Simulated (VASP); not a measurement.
# SrLi3Y3Al9 in VASP: a series of runs

The runs below take SrLi3Y3Al9 through single point, with PBE.

Program: VASP 6.6.1. These are calculated values, not measurements. Logs are shortened: lines on timing, memory, paths and dates and some standing lists are left out, and cuts for length are marked.

## Step 1: The cell of the first run

The cell holds a disordered packing, 16 atoms: a = 7.219 Å, b = 7.162 Å, c = 7.507 Å, α = 89.94°, β = 89.24°, γ = 89.82°.

## Step 2: Single point, PBE

Contents of INCAR:

```
SYSTEM = SrLi3Y3Al9
  PREC = Accurate
  ENCUT = 520
  EDIFF = 1E-6
  ISMEAR = -1
  SIGMA = 0.1267
  LREAL = Auto
  LASPH = .True.
  NELM = 60
  ALGO = Normal
  ISIF = 2
  LWAVE = .False.
  LCHARG = .False.
  GGA = PE
  NBANDS = 54
  ISYM = 0
```

Contents of KPOINTS:

```
Automatic mesh
0
Gamma
  1 1 1
  0.25 0.25 0.25
```

Contents of POSCAR:

```
SrLi3Y3Al9
1.0
    7.2183580000      0.0114960000      0.0489650000
    0.0114960000      7.1617070000      0.0039830000
    0.0489650000      0.0039830000      7.5063760000
Al Y Li Sr
9 3 3 1
Direct
    0.6311508217      0.8512438995      0.0853368117
    0.9710467230      0.5936261528      0.7053158920
    1.0801934247      0.3844126565      0.1484518246
    0.4429751583      0.1349233597      0.6336902550
    0.7345033472      0.2060946360      0.9893929066
    0.5762861475      0.5074241844      0.5618079987
    0.3972289775      0.6913676921      0.7952837648
    0.7205404836      0.9009685300      0.7594874248
    0.7195197635      0.5399075352      0.8837124950
    0.4499348725      0.3689760373      0.2343156415
    0.1889506017      0.7605486756      0.4388776646
    0.9040923903      0.2056750109      0.5195552305
    0.6208611378      0.8590680426      0.4667250703
    0.2796866639      0.3719301031      0.8205621121
    0.8363858223      0.5754348317      0.2827634016
    0.1270108236      0.9826062029     -0.0064869926
```

Potentials or basis: VASP PAW PBE potentials, release 64 (Al, Y_sv, Li_sv, Sr_sv).

Command:

```sh
$ cat potpaw_PBE.64/Al/POTCAR potpaw_PBE.64/Y_sv/POTCAR potpaw_PBE.64/Li_sv/POTCAR potpaw_PBE.64/Sr_sv/POTCAR > POTCAR
$ mpirun -np 1 vasp_std > vasp.out
```

OUTCAR:

```text
SYSTEM = SrLi3Y3Al9
   PREC = Accurate
   ENCUT = 520
   EDIFF = 1E-6
   ISMEAR = -1
   LREAL = Auto
   LASPH = .True.
   NELM = 60
   ISIF = 2
   GGA = PE
   ISYM = 0

 ion  position               nearest neighbor table
   1  0.631  0.851  0.085-   8 2.55   5 2.74   9 2.76  13 2.86  15 2.89   7 3.00  16 3.76  16 3.83
                            10 3.86
   2  0.971  0.594  0.705-   9 2.28  11 2.80   8 2.87  14 2.87   6 3.12  12 3.15   7 3.24  16 3.72

   3  0.080  0.384  0.148-  15 2.43  10 2.76  14 2.84   5 3.06  16 3.12  12 3.30  11 3.56
   4  0.443  0.135  0.634-  14 2.49  13 2.66   8 2.78   6 2.89  10 3.43  12 3.46  11 3.58  16 3.68

   5  0.735  0.206  0.989-   9 2.52   1 2.74   8 2.79  10 2.97   3 3.06  16 3.25  12 3.72
   6  0.576  0.507  0.562-   7 2.53  13 2.64   9 2.65  10 2.82  15 2.84   4 2.89   2 3.12  12 3.21
                             8 3.36  11 3.46
   7  0.397  0.691  0.795-  14 2.45   6 2.53   9 2.66   8 2.79   1 3.00  11 3.12  16 3.21   2 3.24

   8  0.721  0.901  0.759-  13 2.34   1 2.55   9 2.75   4 2.78   7 2.79   5 2.79   2 2.87  12 3.12
                             6 3.36  16 3.49
   9  0.720  0.540  0.884-   2 2.28   5 2.52   6 2.65   7 2.66   8 2.75   1 2.76  10 3.48  12 3.86

  10  0.450  0.369  0.234-   3 2.76   6 2.82   5 2.97  15 3.19  14 3.36   4 3.43   9 3.48  11 3.70
                             1 3.86  16 4.06  12 4.11
  11  0.189  0.761  0.439-   2 2.80  15 3.12   7 3.12  13 3.21   6 3.46   3 3.56   4 3.58  10 3.70
                            16 3.73  12 3.83  16 4.47
  12  0.904  0.206  0.520-   8 3.12   2 3.15   6 3.21  15 3.23  13 3.25   3 3.30   4 3.46   5 3.72
                            11 3.83   9 3.86  10 4.11  16 4.23  16 4.53
  13  0.621  0.859  0.467-   8 2.34   6 2.64   4 2.66   1 2.86  11 3.21  12 3.25
  14  0.280  0.372  0.821-   7 2.45   4 2.49   3 2.84   2 2.87  16 3.26  10 3.36
  15  0.836  0.575  0.283-   3 2.43   6 2.84   1 2.89  11 3.12  10 3.19  12 3.23
  16  0.127  0.983  0.994-   3 3.12   7 3.21   5 3.25  14 3.26   8 3.49   4 3.68   2 3.72  11 3.73
                             1 3.76   1 3.83  10 4.06  12 4.23  11 4.47  12 4.53

IMPORTANT INFORMATION: All symmetrisations will be switched off!
NOSYMM: (Re-)initialisation of all symmetry stuff for point group C_1.

----------------------------------------------------------------------------------------

                                     Primitive cell

  volume of cell :     388.0296

  direct lattice vectors                    reciprocal lattice vectors
     7.218358000  0.011496000  0.048965000     0.138542144 -0.000221886 -0.000903609
     0.011496000  7.161707000  0.003983000    -0.000221886  0.139631912 -0.000072643
     0.048965000  0.003983000  7.506376000    -0.000903609 -0.000072643  0.133226011

  length of vectors
     7.218533227  7.161717334  7.506536757     0.138545269  0.139632107  0.133229096

  position of ions in fractional coordinates (direct lattice)
     0.631150822  0.851243899  0.085336812
     0.971046723  0.593626153  0.705315892
     0.080193425  0.384412656  0.148451825
     0.442975158  0.134923360  0.633690255
     0.734503347  0.206094636  0.989392907
     0.576286147  0.507424184  0.561807999
[... 8 lines left out ...]
     0.836385822  0.575434832  0.282763402
     0.127010824  0.982606203  0.993513007

  ion indices of the primitive-cell ions
   primitive index   ion index
                 1           1
                 2           2
                 3           3
                 4           4
                 5           5
                 6           6
[... 8 lines left out ...]
                15          15
                16          16

----------------------------------------------------------------------------------------

 KPOINTS: Automatic mesh

Automatic generation of k-mesh.
 Grid dimensions read from file:
 generate k-points for:    1    1    1

 Generating k-lattice:

  Cartesian coordinates                     Fractional coordinates (reciprocal lattice)
     0.138542144 -0.000221886 -0.000903609     1.000000000 -0.000000000  0.000000000
    -0.000221886  0.139631912 -0.000072643     0.000000000  1.000000000  0.000000000
    -0.000903609 -0.000072643  0.133226011    -0.000000000 -0.000000000  1.000000000

  Length of vectors
     0.138545269  0.139632107  0.133229096

  Shift w.r.t. Gamma in fractional coordinates (k-lattice)
     0.250000000  0.250000000  0.250000000

 Subroutine IBZKPT returns following result:
 ===========================================

 Found      1 irreducible k-points:

 Following reciprocal coordinates:
            Coordinates               Weight
  0.250000  0.250000  0.250000      2.000000
   k-points           NKPTS =      1   k-points in BZ     NKDIM =      1   number of bands    NBANDS=     54
   number of dos      NEDOS =    301   number of ions     NIONS =     16
   total plane-waves  NPLWV = 163296
   dimension x,y,z NGX =    54 NGY =   54 NGZ =   56
   dimension x,y,z NGXF=   108 NGYF=  108 NGZF=  112
   ions per type =               9   3   3   1
   NGX,Y,Z   is equivalent  to a cutoff of  12.44, 12.54, 12.40 a.u.
   NGXF,Y,Z  is equivalent  to a cutoff of  24.87, 25.07, 24.80 a.u.
 SYSTEM =  SrLi3Y3Al9
   PREC   = accura    normal or accurate (medium, high low for compatibility)
   ISTART =      0    job   : 0-new  1-cont  2-samecut
   ICHARG =      2    charge: 1-file 2-atom 10-const
   ISPIN  =      1    spin polarized calculation?
   LNONCOLLINEAR =      F non collinear calculations
   LSORBIT =      F    spin-orbit coupling
   LASPH  =      T    aspherical Exc in radial PAW
   ENCUT  =  520.0 eV  38.22 Ry    6.18 a.u.  13.42 13.32 13.96*2*pi/ulx,y,z
   NELM   =     60;   NELMIN=  2; NELMDL= -5     # of ELM steps
   EDIFF  = 0.1E-05   stopping-criterion for ELM
   LREAL  =      T    real-space projection
   EDIFFG = 0.1E-04   stopping-criterion for IOM
   NSW    =      0    number of steps for IOM
   IBRION =     -1    ionic relax: 0-MD 1-quasi-New 2-CG
   NFREE  =      0    steps in history (QN), initial steepest desc. (CG)
   ISIF   =      2    stress and relaxation
   ISYM   =      0    0-nonsym 1-usesym 2-fastsym
   POTIM  = 0.5000    time-step for ionic-motion
   TEBEG  =    0.0;   TEEND  =   0.0 temperature during run
   PSTRESS=    0.0 pullay stress
   NELECT =      79.0000    total number of electrons
   NUPDOWN=      -1.0000    fix difference up-down
   EMIN   =  10.00;   EMAX   =-10.00  energy-range for DOS
   EFERMI =   0.00;   METHOD = LEGACY
   ISMEAR =    -1;   SIGMA  =   0.13  broadening in eV -4-tet -1-fermi 0-gaus
   EFERMI_NEDOS =   21; number of points for ismear=-14 and -15
   IALGO  =     38    algorithm
   IMIX   =      4    mixing-type and parameters
     AMIX     =   0.40;   BMIX     =  1.00
     AMIX_MAG =   1.60;   BMIX_MAG =  1.00
  volume/ion in A,a.u.               =      24.25       163.66
  Fermi-wavevector in a.u.,A,eV,Ry     =   0.963080  1.819957 12.619711  0.927523
  Thomas-Fermi vector in A             =   2.092594
   LORBIT       =      0    0 simple, 1 ext, 2 COOP (PROOUT), +10 PAW based schemes
   GGA     = PE    functional components
   LHFCALC =     F    Hartree Fock is set to
   AEXX    =    0.0000 exact exchange contribution
   IVDW    =     0    specifies the selected vdW correction
   LEPSILON=     F    determine dielectric tensor
   LRPA    =     F    only Hartree local field effects (RPA)
 non-spin polarized calculation
  energy-cutoff  :      520.00
  volume of cell :      388.03
 maximum number of plane-waves:     10439
 NGX is ok and might be reduce to    54
   NGX = 27   NGY = 27   NGZ = 27

 number of electron      78.9999990 magnetization

 Free energy of the ion-electron system (eV)
  ---------------------------------------------------
  ext. energy  EPLUGINS =         0.00000000
  ---------------------------------------------------
  free energy    TOTEN  =       -57.82876974 eV

  energy without entropy =      -57.23216256  energy(sigma->0) =      -57.53046615

 E-fermi :   3.6631     XC(G=0):  -8.8204

 val. band max:        3.6489221679   @ k =   0.2500   0.2500   0.2500
 cond. band min:       3.8217709017   @ k =   0.2500   0.2500   0.2500
 fundamental gap:      0.1728487339
 Fermi energy:         3.6630727050

 k-point     1 :       0.2500    0.2500    0.2500
  band No.  band energies     occupation
      1     -42.2941      2.00000
      2     -42.2786      2.00000
      3     -42.2003      2.00000
      4     -39.5955      2.00000
      5     -39.5765      2.00000
      6     -39.1921      2.00000
[... 43 lines left out ...]
     50       5.6660      0.00000
     51       5.7755      0.00000
 [bands above 51 left out]

------------------------ aborting loop because EDIFF is reached ----------------------------------------

  FORCE on cell =-STRESS in cart. coord.  units (eV):
  Direction    XX          YY          ZZ          XY          YZ          ZX
  --------------------------------------------------------------------------------------
  -------------------------------------------------------------------------------------
  Total        0.2169070     -1.1895785      1.9781340     -6.5073506     -1.7798561     -6.7746500
  in kB        0.8956108     -4.9117796      8.1677317    -26.8689046     -7.3490407    -27.9725859
  external PRESSURE =       1.3838543 kB  Pullay stress =       0.0000000 kB

 VOLUME and BASIS-vectors are now :
 -----------------------------------------------------------------------------
  energy-cutoff  :      520.00
  volume of cell :      388.03
      direct lattice vectors                 reciprocal lattice vectors
     7.218358000  0.011496000  0.048965000     0.138542144 -0.000221886 -0.000903609
     0.011496000  7.161707000  0.003983000    -0.000221886  0.139631912 -0.000072643
     0.048965000  0.003983000  7.506376000    -0.000903609 -0.000072643  0.133226011

 POSITION                                       TOTAL-FORCE (eV/Angst)
 -----------------------------------------------------------------------------------
      4.56984      6.10396      0.67486        -0.687525     -0.148289      1.181980
      7.05072      4.26535      5.34428         1.335682      0.123158     -1.004135
      0.59055      2.75456      1.11979        -0.831361      0.118524     -0.540615
      3.23013      0.97390      4.77894         0.071735     -0.400072     -0.215159
      5.35272      1.48837      7.46354         0.324788     -0.641647      0.021422
      4.19318      3.64289      4.24738         0.251004     -0.179484      0.108969
[... 8 lines left out ...]
      6.05779      4.13184      2.16577        -0.661752      0.530097      0.258563
      0.97675      7.04256      7.46781         0.063501     -0.772285     -0.165192
 -----------------------------------------------------------------------------------
    total drift:                                0.000160     -0.009939      0.003558

  FREE ENERGIE OF THE ION-ELECTRON SYSTEM (eV)
  ---------------------------------------------------
  free  energy   TOTEN  =       -57.8287697358 eV

  energy  without entropy=      -57.2321625645  energy(sigma->0) =      -57.53046615
```

Wall time 1.8 min (1 thread of Intel Xeon 8259CL, shared host); peak memory 0.4 GiB.

Results:

| Item | Value |
| --- | --- |
| Free energy | -57.8288 eV |
| Largest force | 2.673 eV/Å |
| Band gap on the k mesh | zero (an odd number of electrons rules out a gap without spin polarisation) |

Forces in eV/Å, atoms in the order of the input:
```
Al  -0.688 -0.148  1.182
Al   1.336  0.123 -1.004
Al  -0.831  0.119 -0.541
Al   0.072 -0.400 -0.215
Al   0.325 -0.642  0.021
Al   0.251 -0.179  0.109
Al  -0.187  1.120  0.371
Al   0.843  0.292 -0.106
Al  -1.742 -0.325  2.001
Y    0.684 -0.270 -0.413
Y    0.648  0.146 -0.165
Y    0.182  0.638  0.041
Li   0.002 -0.192 -1.451
Li  -0.296 -0.039  0.077
Li  -0.662  0.530  0.259
Sr   0.064 -0.772 -0.165
```

Levels at points of the mesh, in eV from the Fermi level:
| k point | band 36 | band 37 | band 38 | band 39 | band 40 | band 41 | band 42 | band 43 | band 44 | band 45 |
| --- | --- | --- | --- | --- | --- | --- | --- | --- | --- | --- |
| (0.25, 0.25, 0.25) | -0.73 | -0.49 | -0.29 | -0.19 | -0.01 | 0.16 | 0.41 | 0.60 | 0.86 | 0.99 |

Caveat: the k points lie up to 0.88 Å⁻¹ apart, too coarse for converged energies and pressures of a metal; the cutoff is under 1.25 times the usual one of these potentials, so pressure, stress and relaxed cells hold a basis-set (Pulay) error; the atoms stand as in a frame of molecular dynamics.

## Step 3: Single point, PBE

Contents of INCAR:

```
  PREC = Accurate
  ENCUT = 520
  EDIFF = 1E-7
  ISMEAR = -1
  SIGMA = 0.1267
  LREAL = Auto
  LASPH = True
  NELM = 80
  ALGO = Normal
  ISIF = 2
  LWAVE = False
  LCHARG = False
  GGA = PE
  ISYM = 0
  NBANDS = 54
```

KPOINTS is that of step 2.

Contents of POSCAR:

```
SrLi3Y3Al9
1.0
    7.2183580000      0.0114960000      0.0489650000
    0.0114960000      7.1617070000      0.0039830000
    0.0489650000      0.0039830000      7.5063760000
Al Y Li Sr
9 3 3 1
Direct
    0.5002413266      0.7753462826      0.0801723067
    0.9861381639      0.5968210905      0.7149318934
    1.0960738106      0.5277173008      0.1403084322
    0.4377559807      0.1537749956      0.5925419660
    0.6982161012      0.1620295821      0.8892582099
    0.6159218880      0.4750076392      0.5540615644
    0.3460236760      0.6530432829      0.7154057936
    0.7153782748      0.9100473727      0.6784765090
    0.7313272531      0.5510547291      0.9078963950
    0.4561989545      0.3330206826      0.2073771414
    0.1994968259      0.8277754346      0.4429977406
    0.9040007533      0.2730342227      0.4543067264
    0.6114205013      0.9006589604      0.3606649161
    0.2641861408      0.3597799539      0.8564653732
    0.7841681513      0.6264190927      0.2872712717
    0.0298704423      0.9021308932      0.0041367774
```

Potentials or basis: VASP PAW PBE potentials, release 64 (Al, Y_sv, Li_sv, Sr_sv).

Command:

```sh
$ cat potpaw_PBE.64/Al/POTCAR potpaw_PBE.64/Y_sv/POTCAR potpaw_PBE.64/Li_sv/POTCAR potpaw_PBE.64/Sr_sv/POTCAR > POTCAR
$ mpirun -np 1 vasp_std > vasp.out
```

It took 1.9 min on 1 thread of Intel Xeon 8259CL, shared host; peak memory 0.4 GiB.

It converged, with:

| Quantity | Value |
| --- | --- |
| Free energy | -57.4983 eV |
| Largest force | 2.275 eV/Å |
| Band gap on the k mesh | zero (an odd number of electrons rules out a gap without spin polarisation) |

Forces in eV/Å, atoms in the order of the input:
```
Al  -0.807  0.197 -0.713
Al   0.701 -0.003 -1.377
Al   0.106 -0.936 -0.040
Al   0.138 -0.230  0.155
Al  -0.837  1.426  0.749
Al  -1.182  1.188  0.745
Al   1.163  0.364  1.627
Al   0.568 -1.397 -0.737
Al  -1.301 -0.575  1.276
Y    0.338 -0.404  0.119
Y   -0.798  0.186 -1.177
Y    1.855 -1.304 -0.184
Li   0.060  0.639  0.181
Li  -0.301 -0.904 -0.176
Li   0.123  0.292 -0.183
Sr   0.172  1.462 -0.265
```

Levels at points of the mesh, in eV from the Fermi level:
```tsv
k point	band 37	band 38	band 39	band 40	band 41	band 42
(0.25, 0.25, 0.25)	-0.65	-0.40	-0.19	0.05	0.15	0.30
```

Caveat: the k points lie up to 0.88 Å⁻¹ apart, too coarse for converged energies and pressures of a metal; the cutoff is under 1.25 times the usual one of these potentials, so pressure, stress and relaxed cells hold a basis-set (Pulay) error; the atoms stand as in a frame of molecular dynamics.

## Step 4: Single point, PBE

Contents of INCAR:

```
SYSTEM = SrLi3Y3Al9
ALGO = Normal
EDIFF = 1E-6
ENCUT = 520
GGA = PE
ISIF = 2
ISMEAR = -1
ISYM = 0
LASPH = .TRUE.
LCHARG = .FALSE.
LREAL = Auto
LWAVE = .FALSE.
NBANDS = 54
NELM = 60
PREC = Accurate
SIGMA = 0.1267
```

KPOINTS is that of step 3.

Contents of POSCAR:

```
SrLi3Y3Al9
1.0
    7.2183580000      0.0114960000      0.0489650000
    0.0114960000      7.1617070000      0.0039830000
    0.0489650000      0.0039830000      7.5063760000
Al Y Li Sr
9 3 3 1
Direct
    0.5236822266      0.7453740703      0.1255466120
    0.9710675315      0.5555507946      0.7101665197
    1.0300581866      0.3973470488      0.0954834354
    0.3859936905      0.0485671068      0.5511493664
    0.5698201382      0.0716495116      0.9059851754
    0.6221651714      0.5240180531      0.5816796972
    0.4207357779      0.6637593752      0.7820883099
    0.7595525581      0.8586013771      0.6552074796
    0.7113307720      0.5102397415      0.9477813800
    0.4094536635      0.3358737264      0.2037918586
    0.1632371999      0.7256193312      0.3884965193
    0.9426345952      0.2394117880      0.4713519973
    0.6855937808      0.9222830725      0.3257037014
    0.2855602274      0.3327223747      0.7883604965
    0.8002278692      0.5596910920      0.2651189592
    0.0801168556      0.8991000231     -0.0160563549
```

Command:

```sh
$ cat potpaw_PBE.64/Al/POTCAR potpaw_PBE.64/Y_sv/POTCAR potpaw_PBE.64/Li_sv/POTCAR potpaw_PBE.64/Sr_sv/POTCAR > POTCAR
$ mpirun -np 1 vasp_std > vasp.out
```

Wall time 1.7 min (1 thread of Intel Xeon 8259CL, shared host); peak memory 0.39 GiB.

It converged, with:

```yaml
Free_energy: -58.7688 eV
Largest_force: 2.918 eV/Å
Band_gap_on_the_k_mesh: zero (an odd number of electrons rules out a gap without spin polarisation)
```

Forces in eV/Å, atoms in the order of the input:
```
Al  -1.326  0.261 -0.665
Al   0.472 -0.224  0.375
Al   0.231 -0.289 -0.987
Al   0.379  0.030  0.625
Al  -0.026 -0.414  0.032
Al   0.925 -1.604 -2.186
Al  -1.570  2.262  0.968
Al   0.101  0.707 -0.068
Al   0.405 -0.745 -0.538
Y    0.605 -0.605  0.358
Y    0.488 -0.043  1.604
Y    0.137 -0.936  0.144
Li   0.371  0.625  0.326
Li  -0.155 -0.361 -0.187
Li  -0.745  0.659  0.601
Sr  -0.291  0.677 -0.402
```

Levels at points of the mesh, in eV from the Fermi level:
```csv
k point,band 36,band 37,band 38,band 39,band 40,band 41,band 42,band 43
"(0.25, 0.25, 0.25)",-0.70,-0.57,-0.51,-0.30,0.03,0.28,0.35,0.52
```

Caveat: the k points lie up to 0.88 Å⁻¹ apart, too coarse for converged energies and pressures of a metal; the cutoff is under 1.25 times the usual one of these potentials, so pressure, stress and relaxed cells hold a basis-set (Pulay) error; the atoms stand as in a frame of molecular dynamics.

## Step 5: Summary

```csv
cell,gap on the mesh (eV),largest force (eV/Å)
"as given, atomic positions A",none,2.67
"as given, atomic positions B",none,2.28
"as given, atomic positions C",none,2.92
```

Alike in all rows: task single point; level PBE; potentials or basis VASP PAW PBE potentials, release 64 (Al, Y_sv, Li_sv, Sr_sv); no spin polarisation; k mesh 1 × 1 × 1, shifted; cutoff (eV) 520; smearing fermi-dirac 0.1267 eV.

Caveats: all runs use coarse meshes; the cutoff is under 1.25 times the usual one of these potentials, so pressure, stress and relaxed cells hold a basis-set (Pulay) error; the atoms stand as in a frame of molecular dynamics.

Total energies depend on the potentials used, so only differences within one code and one set of settings carry meaning.
